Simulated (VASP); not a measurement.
All values below come from PBE GGA with D3 dispersion (zero damping), VASP's PBE PAW potentials (set 64) (plane waves; VASP).

VASP ran on this input.

### KPOINTS
```
Automatic mesh
0
gamma
 11 11 7
0 0 0
```

### POSCAR
```
MnAs
1
    1.8121887657    -3.1388025521    -0.0000000000
    1.8121887657     3.1388025521     0.0000000000
    0.0000000000    -0.0000000000     5.4095462902
Mn As
2 2
Direct
  0.0000000000   0.0000000000   0.5000000000
  0.0000000000   0.0000000000   0.0000000000
  0.3333330000   0.6666670000   0.2500000000
  0.6666670000   0.3333330000   0.7500000000
```

### INCAR
```
SYSTEM = MnAs
PREC = Accurate
ENCUT = 520
EDIFF = 1E-7
NELM = 100
ALGO = Normal
LREAL = .FALSE.
LASPH = .TRUE.
ISMEAR = -5
GGA = PE
IVDW = 11
LMAXMIX = 4
ISPIN = 2
MAGMOM = 2.8 2.8 -0.1 -0.1
LORBIT = 11
LWAVE = .FALSE.
LCHARG = .TRUE.
NEDOS = 601
ISIF = 2
LEFG = .TRUE.
```

POTCAR, in this order: Mn_pv As (PBE.64 set). Program: vasp_std.

Output of the run:

OSZICAR:
```
       N       E                     dE             d eps       ncg     rms          rms(c)
DAV:   1     0.342066870255E+03    0.34207E+03   -0.19903E+04  6736   0.157E+03
DAV:   2    -0.105634862040E+02   -0.35263E+03   -0.34060E+03  6471   0.435E+02
DAV:   3    -0.304514297878E+02   -0.19888E+02   -0.19312E+02  7719   0.109E+02
DAV:   4    -0.308868258094E+02   -0.43540E+00   -0.43348E+00  6852   0.154E+01
DAV:   5    -0.308924248350E+02   -0.55990E-02   -0.55871E-02  7414   0.204E+00    0.182E+01
DAV:   6    -0.318431162947E+02   -0.95069E+00   -0.40218E+01  6714   0.656E+01    0.203E+01
DAV:   7    -0.281948416074E+02    0.36483E+01   -0.16145E+01  6553   0.451E+01    0.525E+00
DAV:   8    -0.282638433339E+02   -0.69002E-01   -0.10101E+00  6652   0.539E+00    0.286E+00
DAV:   9    -0.282493863761E+02    0.14457E-01   -0.14226E-01  6723   0.346E+00    0.942E-01
DAV:  10    -0.282506365012E+02   -0.12501E-02   -0.15470E-02  6773   0.895E-01    0.503E-01
DAV:  11    -0.282504797801E+02    0.15672E-03   -0.33259E-03  7062   0.513E-01    0.157E-01
DAV:  12    -0.282505553586E+02   -0.75579E-04   -0.37741E-04  7530   0.176E-01    0.509E-02
DAV:  13    -0.282505395280E+02    0.15831E-04   -0.50170E-05  6894   0.430E-02    0.161E-02
DAV:  14    -0.282505410114E+02   -0.14834E-05   -0.83212E-06  6786   0.190E-02    0.869E-03
DAV:  15    -0.282505379714E+02    0.30400E-05   -0.79099E-07  6874   0.716E-03    0.257E-03
DAV:  16    -0.282505370605E+02    0.91090E-06   -0.23188E-07  5103   0.309E-03    0.125E-03
DAV:  17    -0.282505370433E+02    0.17254E-07   -0.33917E-08  3337   0.150E-03
   1 F= -.29395405E+02 E0= -.29395405E+02  d E =0.000000E+00  mag=     5.3197
```

OUTCAR:
```
------------------------ aborting loop because EDIFF is reached ----------------------------------------
 Edisp (eV)   -1.14487
  FORCE on cell =-STRESS in cart. coord.  units (eV):
  Direction    XX          YY          ZZ          XY          YZ          ZX
  --------------------------------------------------------------------------------------
  Total      -0.31278    -0.31278    -0.33263     0.00000     0.00000     0.00000
  in kB      -8.14324    -8.14324    -8.65999     0.00000     0.00000     0.00000
  external pressure =       -8.32 kB  Pullay stress =        0.00 kB
  volume of cell :       61.54
      direct lattice vectors                 reciprocal lattice vectors
     1.812188766 -3.138802552  0.000000000     0.275909447 -0.159296417  0.000000000
     1.812188766  3.138802552  0.000000000     0.275909447  0.159296417  0.000000000
     0.000000000  0.000000000  5.409546290     0.000000000  0.000000000  0.184858387
 POSITION                                       TOTAL-FORCE (eV/Angst)
 -----------------------------------------------------------------------------------
      0.00000      0.00000      2.70477        -0.000000      0.000000      0.000000
      0.00000      0.00000      0.00000        -0.000000      0.000000      0.000000
      1.81219      1.04627      1.35239        -0.000000     -0.000000     -0.000000
      1.81219     -1.04627      4.05716         0.000000      0.000000     -0.000000
 -----------------------------------------------------------------------------------
    total drift:                                0.000000      0.000000      0.000000
  FREE ENERGIE OF THE ION-ELECTRON SYSTEM (eV)
  ---------------------------------------------------
  free  energy   TOTEN  =       -29.3954050424 eV

  energy  without entropy=      -29.3954050424  energy(sigma->0) =      -29.39540504

 total charge

# of ion       s       p       d       tot
------------------------------------------
    1        0.300   6.284   5.149  11.734
    2        0.300   6.284   5.149  11.734
    3        1.212   1.550   0.069   2.831
    4        1.212   1.550   0.069   2.831
--------------------------------------------------
tot          3.025  15.669  10.436  29.131

 magnetization (x)

# of ion       s       p       d       tot
------------------------------------------
    1        0.029   0.025   2.670   2.724
    2        0.029   0.025   2.670   2.724
    3       -0.002  -0.113   0.007  -0.108
    4       -0.002  -0.113   0.007  -0.108
--------------------------------------------------
tot          0.055  -0.177   5.354   5.231

 Electric field gradients after diagonalization (V/A^2)
 (convention: |V_zz| > |V_xx| > |V_yy|)
----------------------------------------------------------------------
 ion       V_xx      V_yy      V_zz     asymmetry (V_yy - V_xx)/ V_zz
----------------------------------------------------------------------
   1      23.476    23.464   -46.941       0.000
   2      23.476    23.464   -46.941       0.000
   3     -11.199   -11.199    22.398       0.000
   4     -11.199   -11.199    22.398       0.000
```
(Selected blocks of OUTCAR.)

**OUTCAR**
```
 val. band max:        7.8786341627   @ k =   0.1818   0.0000   0.4286

 cond. band min:       7.8182767754   @ k =   0.3636   0.2727   0.1429


 Fermi energy:         7.8299652969

 spin component 1

 k-point     1 :       0.0000    0.0000    0.0000
  band No.  band energies     occupation
      1     -41.8104      1.00000
      2     -41.8103      1.00000
      3     -41.7931      1.00000
      4     -41.7931      1.00000
      5     -41.6370      1.00000
      6     -41.4681      1.00000
      7      -5.9682      1.00000
      8      -2.8905      1.00000
      9       0.9696      1.00000
     10       3.4220      1.00000
     11       3.4220      1.00000
     12       4.3414      1.00000
     13       4.9373      1.00000
     14       4.9373      1.00000
     15       5.2753      1.00000
     16       5.2753      1.00000
     17       6.3825      1.00000
     18       6.3825      1.00000
     19       8.0188      0.00000
     20       8.4752      0.00000
     21       8.4752      0.00000
     22       9.8026      0.00000
     23      11.2315      0.00000
     24      11.2315      0.00000
     25      11.7533      0.00000

 k-point     2 :       0.0909   -0.0000    0.0000
  band No.  band energies     occupation
      1     -41.8112      1.00000
      2     -41.8106      1.00000
      3     -41.7938      1.00000
      4     -41.7933      1.00000
      5     -41.6368      1.00000
      6     -41.4680      1.00000
      7      -5.8584      1.00000
      8      -2.8797      1.00000
      9       1.0991      1.00000
     10       3.3967      1.00000
     11       3.4545      1.00000
     12       4.3119      1.00000
     13       4.8271      1.00000
     14       4.8807      1.00000
     15       5.1606      1.00000
     16       5.3193      1.00000
     17       6.3347      1.00000
     18       6.3787      1.00000
     19       7.8894      0.48974
     20       7.9889     -0.04675
     21       8.3090      0.00000
...
```

For a metal the tetrahedron method with Blöchl corrections gives inexact stress and forces.

The compound is MnAs in the NiAs type structure. It was relaxed first, which changed the volume by -10 %.
